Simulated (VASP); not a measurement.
# Mn3Sn2Cl (P6/mmm) in VASP: further runs, part 2 of 2

VASP 6.6.1. The steps go on from the part before.

**3. Relaxation of cell and atoms, PBEsol, collinear spin, ferromagnetic start**

File INCAR:

```
PREC = Accurate ; ENCUT = 600
EDIFF = 1E-6 ; ISMEAR = 0
SIGMA = 0.05 ; LREAL = F
LASPH = T ; NELM = 100
ALGO = Normal ; ISIF = 3
LWAVE = F ; LCHARG = F
ISPIN = 2 ; MAGMOM = 4 4 4 0 0 0
LORBIT = 11 ; LMAXMIX = 4
GGA = PS ; IBRION = 2
NSW = 40 ; EDIFFG = -0.01
```

File KPOINTS:

```
regular mesh
0
Gamma
  4 4 6
```

File POSCAR:

```
Mn3Sn2Cl
1.0
    6.1651726200      0.0000000000      0.0000000000
   -3.0825863100      5.3391961100      0.0000000000
    0.0000000000      0.0000000000      3.5053764800
Mn Sn Cl
3 2 1
Direct
    0.5000000000      0.0000000000      0.5000000000
    0.5000000000      0.5000000000      0.5000000000
    0.0000000000      0.5000000000      0.5000000000
    0.3333333300      0.6666666700      0.0000000000
    0.6666666700      0.3333333300      0.0000000000
    0.0000000000      0.0000000000      0.0000000000
```

Potentials or basis: VASP PAW PBE potentials, release 64 (Mn_pv, Sn_d, Cl).

The run is started by

```
$ cat potpaw_PBE.64/Mn_pv/POTCAR potpaw_PBE.64/Sn_d/POTCAR potpaw_PBE.64/Cl/POTCAR > POTCAR
$ mpirun -np 1 vasp_std > vasp.out
```

OUTCAR:

```text
PREC = Accurate
   ENCUT = 600
   EDIFF = 1E-6
   ISMEAR = 0
   LREAL = F
   LASPH = T
   NELM = 100
   ISIF = 3
   ISPIN = 2
   LORBIT = 11
   GGA = PS
   IBRION = 2
   NSW = 40
   EDIFFG = -0.01

 ion  position               nearest neighbor table
   1  0.500  0.000  0.500-   4 2.50   5 2.50   4 2.50   5 2.50   2 3.08   3 3.08   2 3.08   3 3.08

   2  0.500  0.500  0.500-   4 2.50   5 2.50   4 2.50   5 2.50   3 3.08   3 3.08   1 3.08   1 3.08

   3  0.000  0.500  0.500-   4 2.50   5 2.50   4 2.50   5 2.50   2 3.08   2 3.08   1 3.08   1 3.08

   4  0.333  0.667  0.000-   3 2.50   3 2.50   1 2.50   1 2.50   2 2.50   2 2.50   5 3.56   5 3.56
                             5 3.56
   5  0.667  0.333  0.000-   3 2.50   3 2.50   1 2.50   1 2.50   2 2.50   2 2.50   4 3.56   4 3.56
                             4 3.56
   6  0.000  0.000  0.000-

  LATTYP: Found a hexagonal cell.
 ALAT       =     6.1651726200
 C/A-ratio  =     0.5685771828

  Lattice vectors:

 A1 = (   6.1651726200,   0.0000000000,   0.0000000000)
 A2 = (  -3.0825863100,   5.3391961100,   0.0000000000)
 A3 = (   0.0000000000,   0.0000000000,   3.5053764800)

Analysis of symmetry for initial positions (statically):
=====================================================================
[... 2081 lines left out ...]

  energy without entropy =      -37.26771463  energy(sigma->0) =      -37.26980500

 E-fermi :   7.1332     XC(G=0): -10.9985

 val. band max:        7.1323291406   @ k =   0.2500   0.2500   0.5000
 cond. band min:       7.1890430038   @ k =   0.2500   0.2500   0.5000
 fundamental gap:      0.0567138633
 Fermi energy:         7.1331712586

 spin component 1

 k-point     1 :       0.0000    0.0000    0.0000
  band No.  band energies     occupation
      1     -38.7801      1.00000
      2     -38.7569      1.00000
      3     -38.7569      1.00000
      4     -38.7350      1.00000
      5     -38.6049      1.00000
      6     -38.6049      1.00000
[... 1656 lines left out ...]
     48      12.4390      0.00000
     49      12.6679      0.00000
 [bands above 49 left out]

------------------------ aborting loop because EDIFF is reached ----------------------------------------

  FORCE on cell =-STRESS in cart. coord.  units (eV):
  Direction    XX          YY          ZZ          XY          YZ          ZX
  --------------------------------------------------------------------------------------
  -------------------------------------------------------------------------------------
  Total       -0.0486934     -0.0486934      0.0246118      0.0000000      0.0000000     -0.0000000
  in kB       -0.6683542     -0.6683542      0.3378163      0.0000000      0.0000000     -0.0000000
  external PRESSURE =      -0.3329641 kB  Pullay stress =       0.0000000 kB
[... 21 lines left out ...]
  FREE ENERGIE OF THE ION-ELECTRON SYSTEM (eV)
  ---------------------------------------------------
  free  energy   TOTEN  =       -37.2718953746 eV

  energy  without entropy=      -37.2677146341  energy(sigma->0) =      -37.26980500

 reached required accuracy - stopping structural energy minimisation

 total charge

# of ion       s       p       d       tot
------------------------------------------
    1        0.295   6.198   5.097  11.590
    2        0.295   6.198   5.097  11.590
    3        0.295   6.198   5.097  11.590
    4        1.160   1.241  10.018  12.419
    5        1.160   1.241  10.018  12.419
    6        1.618   3.400   0.000   5.019
--------------------------------------------------
tot          4.824  24.476  35.328  64.628

 magnetization (x)

# of ion       s       p       d       tot
------------------------------------------
    1       -0.026  -0.025  -3.176  -3.227
    2       -0.026  -0.025  -3.176  -3.227
    3       -0.026  -0.025  -3.176  -3.227
    4        0.025   0.113  -0.018   0.120
    5        0.025   0.113  -0.018   0.120
    6       -0.003  -0.087   0.000  -0.090
--------------------------------------------------
tot         -0.033   0.066  -9.565  -9.532
```

CONTCAR:

```text
Mn3Sn2Cl
   1.00000000000000
     5.5308752771094412   -0.0000000000000000    0.0000000000000000
    -2.7654376385547206    4.7898784967018706    0.0000000000000000
     0.0000000000000000   -0.0000000000000000    4.4061097679762566
  Mn              Sn              Cl
     3     2     1
Direct
     0.5000000000000000    0.0000000000000000    0.5000000000000000
     0.5000000000000000    0.5000000000000000    0.5000000000000000
     1.0000000000000000    0.5000000000000000    0.5000000000000000
     0.3333333300000021    0.6666666699999979    0.0000000000000000
     0.6666666699999979    0.3333333300000021    0.0000000000000000
     1.0000000000000000    0.0000000000000000    0.0000000000000000

  0.00000000E+00  0.00000000E+00  0.00000000E+00
  0.00000000E+00  0.00000000E+00  0.00000000E+00
  0.00000000E+00  0.00000000E+00  0.00000000E+00
  0.00000000E+00  0.00000000E+00  0.00000000E+00
  0.00000000E+00  0.00000000E+00  0.00000000E+00
  0.00000000E+00  0.00000000E+00  0.00000000E+00
```

It took 44 min on 1 thread of Intel Xeon Platinum 8488C (Sapphire Rapids), shared host; peak memory 0.42 GiB.

What came out:

- Free energy: -37.2719 eV
- Relaxed volume: 19.45 Å³/atom
- Relaxed cell: a = 5.531 Å, b = 5.531 Å, c = 4.406 Å, α = 90.00°, β = 90.00°, γ = 120.00°
- Space group after relaxing (to 0.05 Å): P6/mmm (No. 191)
- Energy gained by relaxing: 251.7 meV/atom
- Ionic steps: 15
- Pressure after relaxing: 0.0 GPa
- Band gap on the k mesh: none (metal or under the smearing width)
- Net moment: -10.25 μB per cell
- Site moments: Mn -3.23; Sn +0.12; Cl -0.09 μB
- Valence electrons inside the program's atomic spheres: Mn 11.59; Sn 12.42; Cl 5.02

Stress tensor (GPa, compression positive):
```
-0.07  0.00  0.00
 0.00 -0.07  0.00
 0.00  0.00  0.03
```

The path:
| step | energy change (eV) | largest force (eV/Å) | pressure (GPa) | volume (Å³) |
| --- | --- | --- | --- | --- |
| 1 | 0.0000 | 0.0000 | 12.74 | 115.39 |
| 2 | -0.6890 | 0.0000 | -4.48 | 142.60 |
| 3 | -0.8039 | 0.0000 | -0.88 | 133.78 |
| 4 | -0.8042 | 0.0000 | -1.23 | 134.43 |
| 5 | -0.9049 | 0.0000 | -1.36 | 132.63 |
| 6 | -1.1439 | 0.0000 | -2.82 | 126.72 |
| 7 | -1.4299 | 0.0000 | 1.78 | 112.94 |
| 8 | -1.4719 | 0.0000 | -1.28 | 119.63 |
| 9 | -1.5097 | 0.0000 | -0.33 | 117.16 |
| 10 | -1.5098 | 0.0000 | -0.15 | 116.77 |
| 11 | -1.5092 | 0.0000 | 0.44 | 116.06 |
| 12 | -1.5101 | 0.0000 | 0.06 | 116.50 |
| 13 | -1.5101 | 0.0000 | 0.12 | 116.48 |
| 14 | -1.5101 | 0.0000 | 0.10 | 116.49 |
| 15 | -1.5102 | 0.0000 | -0.03 | 116.73 |

Final structure:
```
Mn Sn Cl
1.0
     5.53088    0.00000    0.00000
    -2.76544    4.78988    0.00000
     0.00000    0.00000    4.40611
Mn Sn Cl
3 2 1
Direct
  0.50000 0.00000 0.50000
  0.50000 0.50000 0.50000
  0.00000 0.50000 0.50000
  0.33333 0.66667 0.00000
  0.66667 0.33333 0.00000
  0.00000 0.00000 0.00000
```

Caveat: the PAW data sets were made with another functional, which shifts forces and pressure a little; semilocal functionals often make such compounds metallic where correlation or magnetic order opens a gap, which also shifts bond lengths; only a ferromagnetic start was run, and an antiferromagnetic order may lie lower in energy. With open d or f shells a metallic result of PBEsol can be an artefact of self-interaction; +U or a hybrid may open a gap.

**4. For comparison**

An earlier run on the cell as given: functional PBE; potentials or basis VASP PAW PBE potentials, release 64 (Mn_pv, Sn_d, Cl); cutoff 520 eV; k mesh 5 × 5 × 8; occupations fermi-dirac, width 0.05 eV; collinear spin, ferromagnetic start; starting moments [4.0, 4.0, 4.0, 0.0, 0.0, 0.0] μB.

- Pressure: 16.2 GPa
- Band gap on the k mesh: none (metal or under the smearing width)
- Net moment: 9.95 μB per cell
- Site moments: Mn +3.21; Sn -0.18; Cl +0.09 μB
- Valence electrons inside the program's atomic spheres: Mn 11.70; Sn 12.75; Cl 5.05
